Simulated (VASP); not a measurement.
# CsPbCl3 (Amm2) in VASP: single point with PBEsol

Aim: the single point of CsPbCl3 with PBEsol.

All numbers are computed with VASP 6.6.1; they aren't measurements. Logs are shortened: lines on timing, memory, paths and dates and some standing lists are left out, and cuts for length are marked.

## (1) The cell of the first run

The structure is orthorhombic, space group Amm2 (No. 38). Conventional cell: a = 5.626 Å, b = 7.956 Å, c = 7.956 Å, α = 90.00°, β = 90.00°, γ = 90.00°. Cs (site symmetry mm2) has 11 Cl at 3.38 to 4.29 Å within 4.4 Å. Pb (site symmetry mm2) has 6 Cl at 2.84 to 2.88 Å within 3.7 Å. Cl (site symmetry m) has 2 Pb at 2.84 Å and 3 Cl at 3.38 to 3.79 Å and 2 Cs at 3.69 Å within 3.8 Å. Within 3.8 Å of Cl (site symmetry mm2) lie 2 Pb at 2.88 Å and 1 Cs at 3.38 Å and 4 Cl at 3.79 Å.

## (2) Single point, PBEsol (atoms displaced along a vibrational mode)

Contents of INCAR:

```
ALGO = Normal
EDIFF = 1E-6
ENCUT = 520
GGA = PS
ISIF = 2
ISMEAR = 0
LASPH = T
LCHARG = T
LELF = T
LREAL = F
LVHAR = T
LWAVE = F
NBANDS = 30
NELM = 100
PREC = Accurate
SIGMA = 0.02
```

Contents of KPOINTS:

```
k-points
0
Gamma
  4 4 4
```

Contents of POSCAR:

```
CsPbCl3
1.0
    5.6255042697      0.0000000000      0.0000000000
    0.0000000000      5.6255042697      0.0000000000
    0.0000000000      0.0000000000      5.6255042697
Cs Pb Cl
1 1 3
Direct
    0.0000000000      0.0000000000      0.0000000000
    0.5000000000      0.5000000000      0.5000000000
    0.5000000000      0.5754179623      0.0000000000
    0.5000000000      0.0000000000      0.5754179623
    0.0000000000      0.4245820377      0.4245820377
```

Potentials or basis: VASP PAW PBE potentials, release 64 (Cs_sv, Pb_d, Cl).

The run is started by

```sh
cat potpaw_PBE.64/Cs_sv/POTCAR potpaw_PBE.64/Pb_d/POTCAR potpaw_PBE.64/Cl/POTCAR > POTCAR
mpirun -np 1 vasp_std > vasp.out
```

OUTCAR:

```text
EDIFF = 1E-6
   ENCUT = 520
   GGA = PS
   ISIF = 2
   ISMEAR = 0
   LASPH = T
   LREAL = F
   NELM = 100
   PREC = Accurate

 ion  position               nearest neighbor table
   1  0.000  0.000  0.000-
   2  0.500  0.500  0.500-   3 2.84   4 2.84   3 2.84   4 2.84   5 2.88   5 2.88
   3  0.500  0.575  0.000-   2 2.84   2 2.84
   4  0.500  0.000  0.575-   2 2.84   2 2.84
   5  0.000  0.425  0.425-   2 2.88   2 2.88

  LATTYP: Found a simple cubic cell.
 ALAT       =     5.6255042697

  Lattice vectors:

 A1 = (   5.6255042697,   0.0000000000,   0.0000000000)
 A2 = (   0.0000000000,   5.6255042697,   0.0000000000)
 A3 = (   0.0000000000,   0.0000000000,   5.6255042697)

Analysis of symmetry for initial positions (statically):
=====================================================================
 Subroutine PRICEL returns:
 Original cell was already a primitive cell.

 Routine SETGRP: Setting up the symmetry group for a
 simple cubic supercell.

 Subroutine GETGRP returns: Found  4 space group operations
 (whereof  4 operations were pure point group operations)
 out of a pool of 48 trial point group operations.

The static configuration has the point symmetry C_2v.

Analysis of symmetry for dynamics (positions and initial velocities):
=====================================================================
 Subroutine PRICEL returns:
 Original cell was already a primitive cell.

 Routine SETGRP: Setting up the symmetry group for a
 simple cubic supercell.

 Subroutine GETGRP returns: Found  4 space group operations
 (whereof  4 operations were pure point group operations)
 out of a pool of 48 trial point group operations.

The dynamic configuration has the point symmetry C_2v.

 Subroutine INISYM returns: Found  4 space group operations
 (whereof  4 operations are pure point group operations),
 and found     1 'primitive' translations

----------------------------------------------------------------------------------------

                                     Primitive cell

  volume of cell :     178.0264

  direct lattice vectors                    reciprocal lattice vectors
     5.625504270  0.000000000  0.000000000     0.177761842  0.000000000  0.000000000
     0.000000000  5.625504270  0.000000000     0.000000000  0.177761842  0.000000000
     0.000000000  0.000000000  5.625504270     0.000000000  0.000000000  0.177761842

[... 84 lines left out ...]
   NELM   =    100;   NELMIN=  2; NELMDL= -5     # of ELM steps
   EDIFF  = 0.1E-05   stopping-criterion for ELM
   LREAL  =      F    real-space projection
   EDIFFG = 0.1E-04   stopping-criterion for IOM
   NSW    =      0    number of steps for IOM
   IBRION =     -1    ionic relax: 0-MD 1-quasi-New 2-CG
   NFREE  =      0    steps in history (QN), initial steepest desc. (CG)
   ISIF   =      2    stress and relaxation
   ISYM   =      2    0-nonsym 1-usesym 2-fastsym
   POTIM  = 0.5000    time-step for ionic-motion
   TEBEG  =    0.0;   TEEND  =   0.0 temperature during run
   PSTRESS=    0.0 pullay stress
   NELECT =      44.0000    total number of electrons
   NUPDOWN=      -1.0000    fix difference up-down
   EMIN   =  10.00;   EMAX   =-10.00  energy-range for DOS
   EFERMI =   0.00;   METHOD = LEGACY
   ISMEAR =     0;   SIGMA  =   0.02  broadening in eV -4-tet -1-fermi 0-gaus
   EFERMI_NEDOS =   21; number of points for ismear=-14 and -15
   IALGO  =     38    algorithm
   IMIX   =      4    mixing-type and parameters
     AMIX     =   0.40;   BMIX     =  1.00
     AMIX_MAG =   1.60;   BMIX_MAG =  1.00
  volume/ion in A,a.u.               =      35.61       240.28
  Fermi-wavevector in a.u.,A,eV,Ry     =   1.027380  1.941466 14.361069  1.055509
  Thomas-Fermi vector in A             =   2.161321
   LORBIT       =      0    0 simple, 1 ext, 2 COOP (PROOUT), +10 PAW based schemes
   GGA     = PS    functional components
   LHFCALC =     F    Hartree Fock is set to
   AEXX    =    0.0000 exact exchange contribution
   IVDW    =     0    specifies the selected vdW correction
   LEPSILON=     F    determine dielectric tensor
   LRPA    =     F    only Hartree local field effects (RPA)
 non-spin polarized calculation
 Gauss-broadening in eV      SIGMA  =   0.02
  energy-cutoff  :      520.00
  volume of cell :      178.03
 maximum number of plane-waves:      4828
 NGX is ok and might be reduce to    42
   NGX = 21   NGY = 21   NGZ = 21

 number of electron      44.0000012 magnetization

 Free energy of the ion-electron system (eV)
  ---------------------------------------------------
  ext. energy  EPLUGINS =         0.00000000
  ---------------------------------------------------
  free energy    TOTEN  =       -18.29559584 eV

  energy without entropy =      -18.29559584  energy(sigma->0) =      -18.29559584

 E-fermi :   1.1604     XC(G=0):  -7.9412

 val. band max:        1.0236460253   @ k =   0.5000   0.5000   0.5000
 cond. band min:       3.3976677979   @ k =   0.5000   0.5000   0.5000
 fundamental gap:      2.3740217726
 Fermi energy:         1.1603883108

 k-point     1 :       0.0000    0.0000    0.0000
  band No.  band energies     occupation
      1     -19.5474      2.00000
      2     -15.2496      2.00000
      3     -15.2444      2.00000
      4     -15.0901      2.00000
      5     -15.0855      2.00000
      6     -15.0807      2.00000
[... 682 lines left out ...]
     29       7.3924      0.00000
     30       8.1897      0.00000

------------------------ aborting loop because EDIFF is reached ----------------------------------------

  FORCE on cell =-STRESS in cart. coord.  units (eV):
  Direction    XX          YY          ZZ          XY          YZ          ZX
  --------------------------------------------------------------------------------------
  -------------------------------------------------------------------------------------
  Total       -0.9622250     -0.0895261     -0.0895261      0.0000000     -0.2304031      0.0000000
  in kB       -8.6596995     -0.8057045     -0.8057045      0.0000000     -2.0735498      0.0000000
  external PRESSURE =      -3.4237028 kB  Pullay stress =       0.0000000 kB

 VOLUME and BASIS-vectors are now :
 -----------------------------------------------------------------------------
  energy-cutoff  :      520.00
  volume of cell :      178.03
      direct lattice vectors                 reciprocal lattice vectors
     5.625504270  0.000000000  0.000000000     0.177761842  0.000000000  0.000000000
     0.000000000  5.625504270  0.000000000     0.000000000  0.177761842  0.000000000
     0.000000000  0.000000000  5.625504270     0.000000000  0.000000000  0.177761842

 POSITION                                       TOTAL-FORCE (eV/Angst)
 -----------------------------------------------------------------------------------
      0.00000      0.00000      0.00000         0.000000     -0.086272     -0.086272
      2.81275      2.81275      2.81275         0.000000     -0.067716     -0.067716
      2.81275      3.23702      0.00000         0.000000     -0.134314      0.114985
      2.81275      0.00000      3.23702         0.000000      0.114985     -0.134314
      0.00000      2.38849      2.38849         0.000000      0.173316      0.173316
 -----------------------------------------------------------------------------------
    total drift:                                0.000000     -0.000014     -0.000014

  FREE ENERGIE OF THE ION-ELECTRON SYSTEM (eV)
  ---------------------------------------------------
  free  energy   TOTEN  =       -18.2955958430 eV

  energy  without entropy=      -18.2955958430  energy(sigma->0) =      -18.29559584
```

Run time: 70 s. Hardware: 1 thread of Intel Xeon 6975P-C (Granite Rapids), shared host; peak memory 0.31 GiB.

What came out:

* Free energy: -18.2956 eV
* Pressure: -0.3 GPa
* Largest force: 0.245 eV/Å
* Band gap on the k mesh: 2.37 eV

Forces in eV/Å, atoms in the order of the input:
```
Cs   0.000 -0.086 -0.086
Pb   0.000 -0.068 -0.068
Cl   0.000 -0.134  0.115
Cl   0.000  0.115 -0.134
Cl   0.000  0.173  0.173
```

Levels at points of the mesh, in eV from the valence-band top:
| k point | band 19 | band 20 | band 21 | band 22 | band 23 | band 24 | band 25 | band 26 |
| --- | --- | --- | --- | --- | --- | --- | --- | --- |
| (0.00, 0.00, 0.00) | -1.97 | -1.94 | -1.90 | -1.64 | 3.93 | 4.59 | 4.93 | 5.17 |
| (0.50, 0.00, 0.00) | -2.03 | -1.79 | -1.69 | -1.33 | 3.37 | 4.89 | 5.30 | 5.53 |
| (0.00, 0.50, 0.00) | -2.06 | -1.92 | -1.87 | -0.99 | 3.22 | 4.83 | 5.21 | 5.41 |
| (0.50, 0.50, 0.00) | -2.11 | -1.73 | -1.61 | -0.63 | 2.96 | 3.08 | 5.16 | 5.95 |
| (0.00, 0.50, 0.50) | -2.10 | -1.91 | -1.45 | -0.70 | 3.01 | 3.04 | 4.48 | 5.84 |
| (0.50, 0.50, 0.50) | -1.89 | -1.52 | -1.51 | 0.00 | 2.37 | 2.59 | 2.86 | 5.96 |

Caveat: the cell differs from its parent crystal (atoms displaced along a vibrational mode); the PAW data sets were made with another functional, which shifts forces and pressure a little; spin-orbit coupling is left out, which moves the levels of the heavy elements.
